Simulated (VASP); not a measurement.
A convergence study with VASP on Ni (fcc): one setting is varied, all else stays as given below, so the limit is that of these other settings. Each run relaxes cell and ions from the cell shown.

```yaml
crystal:
  lattice:
    - [0.00000, 1.76000, 1.76000]
    - [1.76000, 0.00000, 1.76000]
    - [1.76000, 1.76000, 0.00000]
  atoms:
    - { symbol: Ni, position: [0.00000, 0.00000, 0.00000], spin: 0.8 }
```

Computed with LDA (Ceperley-Alder, Perdew-Zunger), VASP's LDA PAW potentials (set 64) (plane waves; VASP). The tightest run used: 550 eV cut-off, 23×23×23 Γ-centred mesh, first-order Methfessel-Paxton smearing of 0.10 eV, potentials Ni.

**Question.** The settings run are 2×2×2 mesh; 3×3×3 mesh; 4×4×4 mesh; 6×6×6 mesh; 7×7×7 mesh; 8×8×8 mesh; 9×9×9 mesh; 10×10×10 mesh; 11×11×11 mesh; 12×12×12 mesh; 13×13×13 mesh; 14×14×14 mesh; 15×15×15 mesh; 16×16×16 mesh; 17×17×17 mesh; 18×18×18 mesh; 19×19×19 mesh; 20×20×20 mesh; 21×21×21 mesh; 22×22×22 mesh; 23×23×23 mesh. From which on does the relaxed volume stay within 0.02 Å³/atom of the tightest run?

**Answer.** From 10×10×10 mesh on: it is off by 0.020 there and by no more than 0.02 in any finer run, while 9×9×9 mesh is off by 0.028.
```csv
setting,relaxed volume (Å³/atom),E (eV/atom),moment (μB),irreducible k-points,difference judged (Å³/atom)
2×2×2 mesh,11.537,-4.1917,-1.255,3,1.520
3×3×3 mesh,10.412,-6.3858,1.111,4,0.394
4×4×4 mesh,9.886,-6.6679,0.594,8,0.131
6×6×6 mesh,9.992,-6.6075,0.640,16,0.025
7×7×7 mesh,9.984,-6.5817,0.425,20,0.034
8×8×8 mesh,10.042,-6.5739,0.699,29,0.024
9×9×9 mesh,9.990,-6.5918,0.502,35,0.028
10×10×10 mesh,10.038,-6.5755,0.649,47,0.020
11×11×11 mesh,10.008,-6.5839,0.566,56,0.009
12×12×12 mesh,10.001,-6.5778,0.502,72,0.017
13×13×13 mesh,10.022,-6.5823,0.615,84,0.004
14×14×14 mesh,10.006,-6.5792,0.535,104,0.012
15×15×15 mesh,10.029,-6.5790,0.617,120,0.011
16×16×16 mesh,10.011,-6.5823,0.570,145,0.007
17×17×17 mesh,10.011,-6.5766,0.534,165,0.007
18×18×18 mesh,10.019,-6.5812,0.600,195,0.001
19×19×19 mesh,10.007,-6.5797,0.538,220,0.011
20×20×20 mesh,10.024,-6.5793,0.609,256,0.006
21×21×21 mesh,10.012,-6.5809,0.562,286,0.006
22×22×22 mesh,10.016,-6.5781,0.575,328,0.002
23×23×23 mesh,10.018,-6.5800,0.585,364,0.000
```

The compound is Ni in the fcc structure.
